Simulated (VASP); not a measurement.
VASP input:

File KPOINTS:
```
kpoints
0
G
 7 7 7
0 0 0
```

POSCAR:
```
PbI2
1
    2.2296276001     1.2872757556     6.8640936228
   -2.2296276001     1.2872757556     6.8640936228
    0.0000000000    -2.5745524109     6.8640936115
Pb I
1 2
Direct
  1.0000000000   1.0000000000   0.0000000000
  0.7576433183   0.7576433183   0.7576433183
  0.2423566817   0.2423566817   0.2423566817
```

INCAR:
```
LREAL = .False.   ! projection in real space or not
ALGO = Normal   ! blocked Davidson
ISIF = 2
NELM = 100   ! most electronic steps
LMAXMIX = 4   ! l cut-off of mixed one-centre charges
LORBIT = 11   ! lm-projected
ENCUT = 400   ! plane-wave cut-off (eV)
LASPH = .True.   ! aspherical one-centre terms
PREC = Accurate
LEFG = .True.
NEDOS = 601   ! DOS grid
LCHARG = .True.
LWAVE = .False.
SYSTEM = PbI2
EDIFF = 1E-7   ! SCF stop (eV)
ISMEAR = -5
```

POTCAR, in this order: Pb_d I (LDA.64 set). Program: vasp_std.

Translate this LDA calculation to the unnamed code.

One equivalent input (not run):
Unnamed-code input:
```yaml
crystal:
  lattice:
    - [2.2296276, 1.2872758, 6.8640936]
    - [-2.2296276, 1.2872758, 6.8640936]
    - [0.0000000, -2.5745524, 6.8640936]
  atoms:
    - { symbol: Pb, position: [1.0000000, 1.0000000, 0.0000000] }
    - { symbol: I, position: [0.7576433, 0.7576433, 0.7576433] }
    - { symbol: I, position: [0.2423567, 0.2423567, 0.2423567] }
kpoints:
  mp_grid: { grid: [7, 7, 7] }
hamiltonian:
  xc: lda
  pseudopotentials: { kind: paw }
scf:
  occupations: { method: tetrahedron }
  max_iter: 100
output: { forces: true, stress: true, eigenvalues: true }
```
Limits of the translation: each code has its own PAW files, so the cut-off isn't converted (ENCUT is set for VASP's; basis.ecutwfc is left out, and the unnamed code then takes the one that its files recommend); the unnamed code stops its SCF on the density residual and VASP on the energy change (EDIFF); the unnamed code's lda is the Perdew-Wang form, while the LDA potentials of VASP carry Perdew-Zunger's; the field gradients of LEFG aren't asked of the other code.

The structure comes from a computed database's PbI2 entry (R-3m); how it stands against other phases isn't given here. It was relaxed first, which changed the volume by -13 %.
